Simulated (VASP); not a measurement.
Given:

```
NaTaO3
1.0
    3.97985     0.00000     0.00000
    0.00000     3.97985     0.00000
    0.00000     0.00000     3.97985
Na Ta O
1 1 3
Direct
  0.00000   0.00000   0.00000
  0.50000   0.50000   0.50000
  0.50000   0.00000   0.50000
  0.00000   0.50000   0.50000
  0.50000   0.50000   0.00000
```

Calculation: HSE06 screened hybrid, VASP's PBE PAW potentials (set 64) (plane waves; VASP 6.6.1). Settings: 500 eV cut-off, 4×4×4 Γ-centred mesh, Gaussian smearing of 0.050 eV, potentials Na_pv Ta_pv O.

Unless said otherwise, spin-orbit coupling is left out, though it shifts the bands of the heavy elements here.

### Question
Predict the energy per atom (σ→0), pressure, band gap (over mesh and band path) with the smallest direct gap where there is one.

### Answer

```json
{
  "band gap (over mesh and band path)": "3.60 eV",
  "smallest direct gap (over mesh and band path)": "4.40 eV",
  "energy per atom (σ→0)": "-9.929 eV/atom",
  "pressure": "-6.04 GPa"
}
```

Total energies compare only between runs with the same potentials, cut-off and functional.

The structure comes from a computed database's NaTaO3 entry (Pm-3m); how it stands against other phases isn't given here. It was relaxed first. The cell's shape comes from a PBE relaxation.
